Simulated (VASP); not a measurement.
Given:

```
CELL_PARAMETERS angstrom
      0.00000     1.91303     1.90068
      1.86442     0.00000     1.90068
      1.86442     1.91303     0.00000
ATOMIC_POSITIONS crystal
  Ir 0.00000 0.00000 0.00000
```

All values below come from PBE GGA, VASP's PBE PAW potentials (set 64) (plane waves; VASP). Run with 400 eV cut-off, 15×15×15 Γ-centred mesh, first-order Methfessel-Paxton smearing of 0.10 eV, potentials Ir.

Problem. Give the stress tensor in GPa (positive for a compressed cell).

Solution. 
```
34.96   0.00   0.00
 0.00  23.86   0.00
 0.00   0.00  26.73
```
The pressure is its mean diagonal, 28.52 GPa.

The compound is Ir in the fcc structure. The cell was not relaxed at this level, and the lattice is strained from cubic to face-centred orthorhombic.
